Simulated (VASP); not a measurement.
Output of a VASP run:

### OUTCAR
```
 ion  position               nearest neighbor table
   1  0.250  0.250  0.000-   3 2.00   4 2.00   6 2.00   5 2.00
   2  0.750  0.750  0.000-   3 2.00   4 2.00   5 2.00   6 2.00
   3  0.616  0.284  0.900-   1 2.00   2 2.00
   4  0.384  0.716  0.100-   1 2.00   2 2.00
   5  0.884  0.784  0.669-   2 2.00   1 2.00
   6  0.116  0.216  0.331-   1 2.00   2 2.00
  LATTYP: Found a body centered orthorhombic cell.
 ALAT       =     5.0509574918
 B/A-ratio  =     1.0157559550
 C/A-ratio  =     1.8649350501
 Subroutine PRICEL returns:
 Original cell was already a primitive cell.
 Subroutine GETGRP returns: Found  8 space group operations
The static configuration has the point symmetry C_2h.
 The point group associated with its full space group is D_2h.
The dynamic configuration has the point symmetry C_2h.
 Subroutine INISYM returns: Found  8 space group operations
 Subroutine IBZKPT returns following result:
 Found     64 irreducible k-points:

 Following reciprocal coordinates:
            Coordinates               Weight
  0.000000  0.000000  0.000000      1.000000
  0.142857  0.000000 -0.000000      4.000000
  0.285714  0.000000  0.000000      4.000000
  0.428571  0.000000 -0.000000      4.000000
  0.000000  0.142857  0.000000      4.000000
  0.142857  0.142857  0.000000      8.000000
  0.285714  0.142857 -0.000000      8.000000
  0.428571  0.142857  0.000000      8.000000
 -0.428571  0.142857  0.000000      8.000000
 -0.285714  0.142857  0.000000      8.000000
 -0.142857  0.142857  0.000000      4.000000
  0.000000  0.285714  0.000000      4.000000
  0.142857  0.285714 -0.000000      8.000000
  0.285714  0.285714  0.000000      8.000000
  0.428571  0.285714  0.000000      8.000000
 -0.428571  0.285714  0.000000      8.000000
 -0.285714  0.285714  0.000000      4.000000
 -0.142857  0.285714  0.000000      8.000000
  0.000000  0.428571 -0.000000      4.000000
  0.142857  0.428571 -0.000000      8.000000
  0.285714  0.428571 -0.000000      8.000000
  0.428571  0.428571 -0.000000      8.000000
 -0.428571  0.428571  0.000000      4.000000
 -0.285714  0.428571  0.000000      8.000000
 -0.142857  0.428571  0.000000      8.000000
  0.142857  0.142857  0.142857      8.000000
  0.285714  0.142857  0.142857      8.000000
 -0.142857  0.142857  0.142857      2.000000
  0.142857  0.285714  0.142857      8.000000
  0.285714  0.285714  0.142857      8.000000
  0.428571  0.285714  0.142857      8.000000
 -0.285714  0.285714  0.142857      4.000000
 -0.142857  0.285714  0.142857      4.000000
 -0.428571  0.428571  0.142857      4.000000
 -0.285714  0.428571  0.142857      8.000000
 -0.142857  0.428571  0.142857      4.000000
  0.428571 -0.428571  0.142857      4.000000
 -0.428571 -0.428571  0.142857      8.000000
 -0.285714 -0.428571  0.142857      8.000000
 -0.142857 -0.428571  0.142857      4.000000
   k-points           NKPTS =     64   k-points in BZ     NKDIM =     64   number of bands    NBANDS=     20
   number of dos      NEDOS =    601   number of ions     NIONS =      6
   total plane-waves  NPLWV =  64000
   dimension x,y,z NGX =    40 NGY =   40 NGZ =   40
   dimension x,y,z NGXF=    80 NGYF=   80 NGZF=   80
   ions per type =               2   4
   PREC   = accura    normal or accurate (medium, high low for compatibility)
   ISTART =      0    job   : 0-new  1-cont  2-samecut
   ICHARG =      2    charge: 1-file 2-atom 10-const
   ISPIN  =      1    spin polarized calculation?
   LNONCOLLINEAR =      F non collinear calculations
   LSORBIT =      F    spin-orbit coupling
   INIWAV =      1    electr: 0-lowe 1-rand  2-diag
   ENCUT  =  400.0 eV  29.40 Ry    5.42 a.u.   9.67  9.67  9.67*2*pi/ulx,y,z
   NELM   =    100;   NELMIN=  2; NELMDL= -5     # of ELM steps
   EDIFF  = 0.1E-06   stopping-criterion for ELM
   LREAL  =      F    real-space projection
...
```

OSZICAR:
```
       N       E                     dE             d eps       ncg     rms          rms(c)
DAV:   1     0.179770578542E+03    0.17977E+03   -0.12190E+04  2560   0.111E+03
DAV:   2    -0.135582007357E+02   -0.19333E+03   -0.18758E+03  3768   0.226E+02
DAV:   3    -0.263507237867E+02   -0.12793E+02   -0.12758E+02  3072   0.693E+01
DAV:   4    -0.265628320022E+02   -0.21211E+00   -0.21177E+00  3124   0.104E+01
DAV:   5    -0.265683189239E+02   -0.54869E-02   -0.54837E-02  3008   0.167E+00    0.112E+01
DAV:   6    -0.260463820332E+02    0.52194E+00   -0.10381E+00  2992   0.567E+00    0.528E+00
DAV:   7    -0.259701956111E+02    0.76186E-01   -0.54644E-01  2992   0.398E+00    0.223E+00
DAV:   8    -0.259685489360E+02    0.16467E-02   -0.28505E-02  3044   0.119E+00    0.130E+00
DAV:   9    -0.259675458443E+02    0.10031E-02   -0.40257E-03  3036   0.415E-01    0.255E-01
DAV:  10    -0.259673105183E+02    0.23533E-03   -0.14465E-03  2992   0.224E-01    0.442E-02
DAV:  11    -0.259672977049E+02    0.12813E-04   -0.83340E-05  3272   0.536E-02    0.327E-02
DAV:  12    -0.259673010198E+02   -0.33148E-05   -0.20065E-05  3028   0.259E-02    0.182E-02
DAV:  13    -0.259673012301E+02   -0.21028E-06   -0.12310E-06  3060   0.691E-03    0.103E-02
DAV:  14    -0.259673008246E+02    0.40547E-06   -0.18458E-06  3016   0.722E-03    0.556E-03
DAV:  15    -0.259673008062E+02    0.18422E-07   -0.68391E-08  1932   0.179E-03
   1 F= -.25967301E+02 E0= -.25967301E+02  d E =0.000000E+00
```

File OUTCAR:
```
------------------------ aborting loop because EDIFF is reached ----------------------------------------
  FORCE on cell =-STRESS in cart. coord.  units (eV):
  Direction    XX          YY          ZZ          XY          YZ          ZX
  --------------------------------------------------------------------------------------
  Total       -0.0885022     -0.0883611     -0.1207576     -0.0000000      0.0000000      0.0000000
  in kB       -1.1617712     -1.1599191     -1.5851887     -0.0000000      0.0000000      0.0000000
  external PRESSURE =      -1.3022930 kB  Pullay stress =       0.0000000 kB
  volume of cell :      122.05
      direct lattice vectors                 reciprocal lattice vectors
    -2.525478746  4.709853831  2.565270075     0.000000000  0.106160407  0.194911251
     2.525478746 -4.709853831  2.565270075     0.197982264  0.000000000  0.194911251
     2.525478746  4.709853831 -2.565270075     0.197982264  0.106160407  0.000000000
  FREE ENERGIE OF THE ION-ELECTRON SYSTEM (eV)
  ---------------------------------------------------
  free  energy   TOTEN  =       -25.9673008062 eV

  energy  without entropy=      -25.9673008062  energy(sigma->0) =      -25.96730081

 total charge

# of ion       s       p       d       tot
------------------------------------------
    1        0.380   0.676   0.000   1.056
    2        0.380   0.676   0.000   1.056
    3        1.594   3.561   0.000   5.155
    4        1.594   3.561   0.000   5.155
    5        1.594   3.561   0.000   5.155
    6        1.594   3.561   0.000   5.155
--------------------------------------------------
tot          7.139  15.595   0.000  22.734

 Electric field gradients after diagonalization (V/A^2)
 (convention: |V_zz| > |V_xx| > |V_yy|)
----------------------------------------------------------------------
 ion       V_xx      V_yy      V_zz     asymmetry (V_yy - V_xx)/ V_zz
----------------------------------------------------------------------
   1       0.299     0.269    -0.567       0.053
   2       0.299     0.269    -0.567       0.053
   3      49.915    49.333   -99.249       0.006
   4      49.915    49.333   -99.249       0.006
   5      49.916    49.332   -99.248       0.006
   6      49.916    49.332   -99.248       0.006
```
(Selected blocks of OUTCAR.)

File POSCAR:
```
BeCl2
1
   -2.5254787459     4.7098538314     2.5652700754
    2.5254787459    -4.7098538314     2.5652700754
    2.5254787459     4.7098538314    -2.5652700754
Be Cl
2 4
Direct
  0.2500000000   0.2500000000   0.0000000000
  0.7500000000   0.7500000000   0.0000000000
  0.6157257622   0.2844644742   0.9001902364
  0.3842742378   0.7155355258   0.0998097636
  0.8842742378   0.7844644742   0.6687387120
  0.1157257622   0.2155355258   0.3312612880
```

Task: Reconstruct the remaining input files.

Result: This is not unique; one that fits is the input of the run itself, LDA (Ceperley-Alder, Perdew-Zunger), plane waves, VASP's LDA PAW potentials (set 64).

### KPOINTS
```
Automatic mesh
0
Gamma
7 7 7
0 0 0
```

INCAR:
```
SYSTEM  =  BeCl2
PREC  =  Accurate; ENCUT  =  400; LREAL  =  F
LASPH  =  T
EDIFF  =  1E-7; NELM  =  100; ALGO  =  Normal
ISMEAR  =  -5
ISIF  =  2
LWAVE  =  F; LCHARG  =  T; LORBIT  =  11
NEDOS  =  601
LEFG  =  T
```

POTCAR, in this order: Be Cl (LDA.64 set). Program: vasp_std.

The structure comes from a computed database's BeCl2 entry (Ibam), a phase known from measurement. It was relaxed first, which changed the volume by -13 %.
